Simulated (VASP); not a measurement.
# Cs2HgAuBr6 (Fm-3m) in VASP: notebook

Aim: see how the results for Cs2HgAuBr6 move with the level of theory and the settings. Levels: PBEsol, PBEsol+D3(BJ). Tasks: single point.

Everything below comes from runs of VASP 6.6.1. Logs are shortened: lines on timing, memory, paths and dates and some standing lists are left out, and cuts for length are marked.

**1. The cell of the first run**

The structure is cubic, space group Fm-3m (No. 225). Conventional cell: a = 11.130 Å, b = 11.130 Å, c = 11.130 Å, α = 90.00°, β = 90.00°, γ = 90.00°. Within 3.7 Å of Hg (site symmetry m-3m) lie 6 Br at 2.79 Å. Within 3.7 Å of Au (site symmetry m-3m) lie 6 Br at 2.78 Å. Cs (site symmetry -43m) has 12 Br at 3.94 Å and 4 Hg at 4.82 Å and 4 Au at 4.82 Å within 5.2 Å. Within 3.7 Å of Br (site symmetry 4mm) lie 1 Au at 2.78 Å and 1 Hg at 2.79 Å.

**2. Single point, PBEsol**

File INCAR:

```
SYSTEM = Cs2HgAuBr6
  PREC = Accurate
  ENCUT = 520
  EDIFF = 1E-7
  ISMEAR = -1
  SIGMA = 0.1
  LREAL = .False.
  LASPH = .True.
  NELM = 80
  ALGO = Normal
  ISIF = 2
  LWAVE = .False.
  LCHARG = .True.
  GGA = PS
  LELF = .True.
  LVHAR = .True.
  NBANDS = 52
```

File KPOINTS:

```
Automatic mesh
0
Gamma
  3 3 3
  0 0 0
```

File POSCAR:

```
Cs2HgAuBr6
1.0
    0.0000000000      5.5649420000      5.5649420000
    5.5649420000      0.0000000000      5.5649420000
    5.5649420000      5.5649420000      0.0000000000
Hg Au Cs Br
1 1 2 6
Direct
    0.0000000000      0.0000000000      0.0000000000
    0.5000000000      0.5000000000      0.5000000000
    0.2500000000      0.2500000000      0.2500000000
    0.7500000000      0.7500000000      0.7500000000
    0.2505500000      0.7494500000      0.2505500000
    0.2505500000      0.7494500000      0.7494500000
    0.7494500000      0.2505500000      0.7494500000
    0.7494500000      0.2505500000      0.2505500000
    0.2505500000      0.2505500000      0.7494500000
    0.7494500000      0.7494500000      0.2505500000
```

Potentials or basis: VASP PAW PBE potentials, release 64 (Hg, Au, Cs_sv, Br).

Started as:

```console
> cat potpaw_PBE.64/Hg/POTCAR potpaw_PBE.64/Au/POTCAR potpaw_PBE.64/Cs_sv/POTCAR potpaw_PBE.64/Br/POTCAR > POTCAR
> mpirun -np 1 vasp_std > vasp.out
```

OUTCAR:

```text
SYSTEM = Cs2HgAuBr6
   PREC = Accurate
   ENCUT = 520
   EDIFF = 1E-7
   ISMEAR = -1
   LREAL = .False.
   LASPH = .True.
   NELM = 80
   ISIF = 2
   GGA = PS

 ion  position               nearest neighbor table
   1  0.000  0.000  0.000-   5 2.79   6 2.79   7 2.79   8 2.79   9 2.79  10 2.79
   2  0.500  0.500  0.500-   5 2.78   6 2.78   7 2.78   8 2.78   9 2.78  10 2.78
   3  0.250  0.250  0.250-
   4  0.750  0.750  0.750-
   5  0.251  0.749  0.251-   2 2.78   1 2.79
   6  0.251  0.749  0.749-   2 2.78   1 2.79
   7  0.749  0.251  0.749-   2 2.78   1 2.79
   8  0.749  0.251  0.251-   2 2.78   1 2.79
   9  0.251  0.251  0.749-   2 2.78   1 2.79
  10  0.749  0.749  0.251-   2 2.78   1 2.79

  LATTYP: Found a face centered cubic cell.
 ALAT       =    11.1298840000

  Lattice vectors:

 A1 = (   0.0000000000,   5.5649420000,   5.5649420000)
 A2 = (   5.5649420000,   0.0000000000,   5.5649420000)
 A3 = (   5.5649420000,   5.5649420000,   0.0000000000)

Analysis of symmetry for initial positions (statically):
=====================================================================
 Subroutine PRICEL returns:
 Original cell was already a primitive cell.

 Routine SETGRP: Setting up the symmetry group for a
 face centered cubic supercell.

 Subroutine GETGRP returns: Found 48 space group operations
 (whereof 48 operations were pure point group operations)
 out of a pool of 48 trial point group operations.

The static configuration has the point symmetry O_h .

Analysis of symmetry for dynamics (positions and initial velocities):
=====================================================================
 Subroutine PRICEL returns:
 Original cell was already a primitive cell.

 Routine SETGRP: Setting up the symmetry group for a
 face centered cubic supercell.

 Subroutine GETGRP returns: Found 48 space group operations
 (whereof 48 operations were pure point group operations)
 out of a pool of 48 trial point group operations.

The dynamic configuration has the point symmetry O_h .

 Subroutine INISYM returns: Found 48 space group operations
 (whereof 48 operations are pure point group operations),
 and found     1 'primitive' translations

----------------------------------------------------------------------------------------

                                     Primitive cell

  volume of cell :     344.6767

  direct lattice vectors                    reciprocal lattice vectors
     0.000000000  5.564942000  5.564942000    -0.089848196  0.089848196  0.089848196
     5.564942000  0.000000000  5.564942000     0.089848196 -0.089848196  0.089848196
     5.564942000  5.564942000  0.000000000     0.089848196  0.089848196 -0.089848196

  length of vectors
     7.870016450  7.870016450  7.870016450     0.155621641  0.155621641  0.155621641

  position of ions in fractional coordinates (direct lattice)
     0.000000000  0.000000000  0.000000000
     0.500000000  0.500000000  0.500000000
     0.250000000  0.250000000  0.250000000
     0.750000000  0.750000000  0.750000000
     0.250550000  0.749450000  0.250550000
     0.250550000  0.749450000  0.749450000
     0.749450000  0.250550000  0.749450000
     0.749450000  0.250550000  0.250550000
     0.250550000  0.250550000  0.749450000
     0.749450000  0.749450000  0.250550000

  ion indices of the primitive-cell ions
   primitive index   ion index
                 1           1
                 2           2
                 3           3
                 4           4
                 5           5
                 6           6
                 7           7
                 8           8
                 9           9
                10          10

----------------------------------------------------------------------------------------

 KPOINTS: Automatic mesh

Automatic generation of k-mesh.
 Grid dimensions read from file:
 generate k-points for:    3    3    3

 Generating k-lattice:

  Cartesian coordinates                     Fractional coordinates (reciprocal lattice)
    -0.029949399  0.029949399  0.029949399     0.333333333  0.000000000  0.000000000
     0.029949399 -0.029949399  0.029949399     0.000000000  0.333333333  0.000000000
     0.029949399  0.029949399 -0.029949399     0.000000000  0.000000000  0.333333333

  Length of vectors
     0.051873880  0.051873880  0.051873880

  Shift w.r.t. Gamma in fractional coordinates (k-lattice)
     0.000000000  0.000000000  0.000000000

 Subroutine IBZKPT returns following result:
 ===========================================

 Found      4 irreducible k-points:

 Following reciprocal coordinates:
            Coordinates               Weight
  0.000000  0.000000  0.000000      1.000000
  0.333333  0.000000  0.000000      8.000000
  0.333333  0.333333  0.000000      6.000000
 -0.333333  0.333333  0.000000     12.000000
   k-points           NKPTS =      4   k-points in BZ     NKDIM =      4   number of bands    NBANDS=     52
   number of dos      NEDOS =    301   number of ions     NIONS =     10
   total plane-waves  NPLWV = 216000
   dimension x,y,z NGX =    60 NGY =   60 NGZ =   60
   dimension x,y,z NGXF=   120 NGYF=  120 NGZF=  120
   ions per type =               1   1   2   6
   NGX,Y,Z   is equivalent  to a cutoff of  12.67, 12.67, 12.67 a.u.
   NGXF,Y,Z  is equivalent  to a cutoff of  25.35, 25.35, 25.35 a.u.
 SYSTEM =  Cs2HgAuBr6
   PREC   = accura    normal or accurate (medium, high low for compatibility)
   ISTART =      0    job   : 0-new  1-cont  2-samecut
   ICHARG =      2    charge: 1-file 2-atom 10-const
   ISPIN  =      1    spin polarized calculation?
   LNONCOLLINEAR =      F non collinear calculations
   LSORBIT =      F    spin-orbit coupling
   LASPH  =      T    aspherical Exc in radial PAW
   ENCUT  =  520.0 eV  38.22 Ry    6.18 a.u.  14.63 14.63 14.63*2*pi/ulx,y,z
   NELM   =     80;   NELMIN=  2; NELMDL= -5     # of ELM steps
   EDIFF  = 0.1E-06   stopping-criterion for ELM
   LREAL  =      F    real-space projection
   EDIFFG = 0.1E-05   stopping-criterion for IOM
   NSW    =      0    number of steps for IOM
   IBRION =     -1    ionic relax: 0-MD 1-quasi-New 2-CG
   NFREE  =      0    steps in history (QN), initial steepest desc. (CG)
   ISIF   =      2    stress and relaxation
   ISYM   =      2    0-nonsym 1-usesym 2-fastsym
   POTIM  = 0.5000    time-step for ionic-motion
   TEBEG  =    0.0;   TEEND  =   0.0 temperature during run
   PSTRESS=    0.0 pullay stress
   NELECT =      83.0000    total number of electrons
   NUPDOWN=      -1.0000    fix difference up-down
   EMIN   =  10.00;   EMAX   =-10.00  energy-range for DOS
   EFERMI =   0.00;   METHOD = LEGACY
   ISMEAR =    -1;   SIGMA  =   0.10  broadening in eV -4-tet -1-fermi 0-gaus
   EFERMI_NEDOS =   21; number of points for ismear=-14 and -15
   IALGO  =     38    algorithm
   IMIX   =      4    mixing-type and parameters
     AMIX     =   0.40;   BMIX     =  1.00
     AMIX_MAG =   1.60;   BMIX_MAG =  1.00
  volume/ion in A,a.u.               =      34.47       232.60
  Fermi-wavevector in a.u.,A,eV,Ry     =   1.018506  1.924697 14.114062  1.037354
  Thomas-Fermi vector in A             =   2.151967
   LORBIT       =      0    0 simple, 1 ext, 2 COOP (PROOUT), +10 PAW based schemes
   GGA     = PS    functional components
   LHFCALC =     F    Hartree Fock is set to
   AEXX    =    0.0000 exact exchange contribution
   IVDW    =     0    specifies the selected vdW correction
   LEPSILON=     F    determine dielectric tensor
   LRPA    =     F    only Hartree local field effects (RPA)
 non-spin polarized calculation
  energy-cutoff  :      520.00
  volume of cell :      344.68
 maximum number of plane-waves:      9377
 NGX is ok and might be reduce to    60
   NGX = 29   NGY = 29   NGZ = 29

 number of electron      82.9999994 magnetization

 Free energy of the ion-electron system (eV)
  ---------------------------------------------------
  ext. energy  EPLUGINS =         0.00000000
  ---------------------------------------------------
  free energy    TOTEN  =       -26.45954867 eV

  energy without entropy =      -26.34580064  energy(sigma->0) =      -26.40267466

 E-fermi :   0.5091     XC(G=0):  -8.4672

 val. band max:        0.4173162435   @ k =  -0.3333   0.3333   0.0000
 cond. band min:       1.0561208844   @ k =   0.3333   0.3333   0.0000
 fundamental gap:      0.6388046408
 Fermi energy:         0.5091273332

 k-point     1 :       0.0000    0.0000    0.0000
  band No.  band energies     occupation
      1     -19.7359      2.00000
      2     -19.7281      2.00000
      3     -13.7681      2.00000
      4     -13.3463      2.00000
      5     -13.3463      2.00000
      6     -13.3463      2.00000
[... 44 lines left out ...]
     51       6.1165      0.00000
     52       6.5771      0.00000

 k-point     2 :       0.3333    0.0000    0.0000
  band No.  band energies     occupation
      1     -19.7336      2.00000
      2     -19.7297      2.00000
      3     -13.6764      2.00000
      4     -13.4661      2.00000
      5     -13.3328      2.00000
      6     -13.3328      2.00000
[... 44 lines left out ...]
     51       6.9981      0.00000
     52       7.1236      0.00000

 k-point     3 :       0.3333    0.3333    0.0000
  band No.  band energies     occupation
      1     -19.7335      2.00000
      2     -19.7296      2.00000
      3     -13.6703      2.00000
      4     -13.4287      2.00000
      5     -13.3530      2.00000
      6     -13.3530      2.00000
[... 44 lines left out ...]
     51       6.8134      0.00000
     52       7.0300      0.00000

 k-point     4 :      -0.3333    0.3333    0.0000
  band No.  band energies     occupation
      1     -19.7314      2.00000
      2     -19.7314      2.00000
      3     -13.5706      2.00000
      4     -13.5558      2.00000
      5     -13.3525      2.00000
      6     -13.3384      2.00000
[... 44 lines left out ...]
     51       6.9949      0.00000
     52       7.2867      0.00000

------------------------ aborting loop because EDIFF is reached ----------------------------------------

  FORCE on cell =-STRESS in cart. coord.  units (eV):
  Direction    XX          YY          ZZ          XY          YZ          ZX
  --------------------------------------------------------------------------------------
  -------------------------------------------------------------------------------------
  Total       -3.9969567     -3.9969567     -3.9969567      0.0000000      0.0000000      0.0000000
  in kB      -18.5792466    -18.5792466    -18.5792466      0.0000000      0.0000000      0.0000000
  external PRESSURE =     -18.5792466 kB  Pullay stress =       0.0000000 kB

 VOLUME and BASIS-vectors are now :
 -----------------------------------------------------------------------------
  energy-cutoff  :      520.00
  volume of cell :      344.68
      direct lattice vectors                 reciprocal lattice vectors
     0.000000000  5.564942000  5.564942000    -0.089848196  0.089848196  0.089848196
     5.564942000  0.000000000  5.564942000     0.089848196 -0.089848196  0.089848196
     5.564942000  5.564942000  0.000000000     0.089848196  0.089848196 -0.089848196

 POSITION                                       TOTAL-FORCE (eV/Angst)
 -----------------------------------------------------------------------------------
      0.00000      0.00000      0.00000         0.000000     -0.000000      0.000000
      5.56494      5.56494      5.56494         0.000000     -0.000000      0.000000
      2.78247      2.78247      2.78247        -0.000000      0.000000      0.000000
      8.34741      8.34741      8.34741         0.000000      0.000000      0.000000
      5.56494      2.78859      5.56494         0.000000      0.378774      0.000000
      8.34129      5.56494      5.56494        -0.378774     -0.000000      0.000000
      5.56494      8.34129      5.56494         0.000000     -0.378774      0.000000
      2.78859      5.56494      5.56494         0.378774     -0.000000      0.000000
      5.56494      5.56494      2.78859         0.000000     -0.000000      0.378774
      5.56494      5.56494      8.34129         0.000000     -0.000000     -0.378774
 -----------------------------------------------------------------------------------
    total drift:                                0.000000      0.000000     -0.000000

  FREE ENERGIE OF THE ION-ELECTRON SYSTEM (eV)
  ---------------------------------------------------
  free  energy   TOTEN  =       -26.4595486721 eV

  energy  without entropy=      -26.3458006382  energy(sigma->0) =      -26.40267466
```

It took 100 s on 1 thread of Intel Xeon Platinum 8375C at 2.90GHz (Ice Lake), shared host; peak memory 0.54 GiB.

Results:

| Item | Value |
| --- | --- |
| Free energy | -26.4595 eV |
| Pressure | -1.9 GPa |
| Largest force | 0.379 eV/Å |
| Band gap on the k mesh | zero (an odd number of electrons rules out a gap without spin polarisation) |

Forces on the atoms (eV/Å):
```
Hg   0.000  0.000  0.000
Au   0.000  0.000  0.000
Cs   0.000  0.000  0.000
Cs   0.000  0.000  0.000
Br   0.000  0.379  0.000
Br  -0.379  0.000  0.000
Br   0.000 -0.379  0.000
Br   0.379  0.000  0.000
Br   0.000  0.000  0.379
Br   0.000  0.000 -0.379
```

Levels at points of the mesh, in eV from the Fermi level:
```tsv
k point	band 37	band 38	band 39	band 40	band 41	band 42	band 43	band 44	band 45	band 46
(0.00, 0.00, 0.00)	-1.16	-0.88	-0.81	-0.81	-0.81	0.55	0.55	4.13	4.53	4.53
```

Caveat: the PAW data sets were made with another functional, which shifts forces and pressure a little; spin-orbit coupling is left out, which moves the levels of the heavy elements; an odd number of electrons without spin polarisation forces a metal; a magnetic or distorted state may lie lower.

(Part 1 of 2 ends here.)
